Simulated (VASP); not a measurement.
Level of theory: PBEsol GGA, VASP's PBE PAW potentials (set 64) (plane waves; VASP 6.6.1).

The input files of a VASP run:

**POSCAR**
```
CdI2
1.0
  1.7991945001  -3.1163048098   0.0000000000
  1.7991945001   3.1163048098   0.0000000000
  0.0000000000   0.0000000000   6.0765687938
Cd I
1 2
Direct
  0.0000000000   0.0000000000   0.0000000000
  0.3333330000   0.6666670000   0.2943177561
  0.6666670000   0.3333330000   0.7056822439
```

INCAR:
```
SYSTEM = CdI2
PREC = Accurate
ENCUT = 500
EDIFF = 1E-6
NELM = 100
ALGO = Normal
LREAL = .FALSE.
LASPH = .TRUE.
ISMEAR = 0
SIGMA = 0.05
GGA = PS
LMAXMIX = 4
LWAVE = .FALSE.
LCHARG = .FALSE.
IBRION = 2
ISIF = 3
NSW = 40
EDIFFG = -0.02
PSTRESS = 300
```

File KPOINTS:
```
Automatic mesh
0
Gamma
7 7 4
0 0 0
```

POTCAR, in this order: Cd I (PBE.64 set). Program: vasp_std.

The resulting files:

File OUTCAR:
```
 ion  position               nearest neighbor table
   1  0.000  0.000  0.000-   3 2.74   2 2.74   3 2.74   2 2.74   2 2.74   3 2.74
   2  0.333  0.667  0.294-   1 2.74   1 2.74   1 2.74   3 3.25   3 3.25   3 3.25
   3  0.667  0.333  0.706-   1 2.74   1 2.74   1 2.74   2 3.25   2 3.25   2 3.25
  LATTYP: Found a hexagonal cell.
 ALAT       =     3.5983963813
 C/A-ratio  =     1.6886880015
 Subroutine PRICEL returns:
 Original cell was already a primitive cell.
 Subroutine GETGRP returns: Found 12 space group operations
The static configuration has the point symmetry D_3d.
The dynamic configuration has the point symmetry D_3d.
 Subroutine INISYM returns: Found 12 space group operations
 Subroutine IBZKPT returns following result:
 Found     28 irreducible k-points:

 Following reciprocal coordinates:
            Coordinates               Weight
  0.000000  0.000000  0.000000      1.000000
  0.142857 -0.000000  0.000000      6.000000
  0.285714 -0.000000  0.000000      6.000000
  0.428571 -0.000000  0.000000      6.000000
  0.142857  0.142857  0.000000      6.000000
  0.285714  0.142857  0.000000     12.000000
  0.428571  0.142857  0.000000      6.000000
...
```

OSZICAR:
```
       N       E                     dE             d eps       ncg     rms          rms(c)
DAV:   1     0.171834659525E+03    0.17183E+03   -0.12457E+04   952   0.135E+03
DAV:   2     0.417536041139E+01   -0.16766E+03   -0.16356E+03  1146   0.299E+02
DAV:   3    -0.433774854952E+01   -0.85131E+01   -0.84177E+01  1167   0.675E+01
DAV:   4    -0.444279825048E+01   -0.10505E+00   -0.10500E+00  1260   0.686E+00
DAV:   5    -0.444458245199E+01   -0.17842E-02   -0.17842E-02  1202   0.825E-01    0.165E+01
DAV:   6    -0.419511284794E+01    0.24947E+00   -0.68054E-01  1129   0.125E+01    0.115E+01
DAV:   7    -0.418152977553E+01    0.13583E-01   -0.36798E-01  1100   0.471E+00    0.107E+00
DAV:   8    -0.417352766643E+01    0.80021E-02   -0.58443E-02  1049   0.344E+00    0.769E-01
DAV:   9    -0.417322195330E+01    0.30571E-03   -0.50555E-03  1048   0.532E-01    0.285E-01
DAV:  10    -0.417322558397E+01   -0.36307E-05   -0.15573E-04  1238   0.120E-01    0.810E-02
DAV:  11    -0.417322566793E+01   -0.83956E-07   -0.16648E-05  1197   0.352E-02    0.217E-02
DAV:  12    -0.417322665347E+01   -0.98554E-06   -0.15556E-06   922   0.956E-03
   1 F= 0.85857879E+01 E0= 0.85857879E+01  d E =0.858579E+01
```

**OUTCAR**
```
------------------------ aborting loop because EDIFF is reached ----------------------------------------
  FORCE on cell =-STRESS in cart. coord.  units (eV):
  Direction    XX          YY          ZZ          XY          YZ          ZX
  --------------------------------------------------------------------------------------
  Total       12.7499602     12.7500299     12.7555713      0.0000000      0.0000000      0.0000000
  in kB      299.7871067    299.7887466    299.9190392      0.0000000      0.0000000      0.0000000
  external PRESSURE =      -0.1683691 kB  Pullay stress =     300.0000000 kB
  volume of cell :       68.14
      direct lattice vectors                 reciprocal lattice vectors
     1.799194500 -3.116304810  0.000000000     0.277902139 -0.160446436  0.000000000
     1.799194500  3.116304810  0.000000000     0.277902139  0.160446436  0.000000000
     0.000000000  0.000000000  6.076568794     0.000000000  0.000000000  0.164566556
  FREE ENERGIE OF THE ION-ELECTRON SYSTEM (eV)
  ---------------------------------------------------
  free  energy   TOTEN  =        -4.1732266535 eV

  energy  without entropy=       -4.1732266535  energy(sigma->0) =       -4.17322665
  enthalpy is  TOTEN    =         8.5857878704 eV   P V=       12.7590145239

 reached required accuracy - stopping structural energy minimisation
```
(Selected blocks of OUTCAR.)

Without a dispersion term in the relaxation, distances and binding between the weakly bound layers, chains or molecules are unreliable, and so is what depends on them.

The compound is CdI2 in the 1T layered structure. It was relaxed first under an external pressure of 30 GPa.
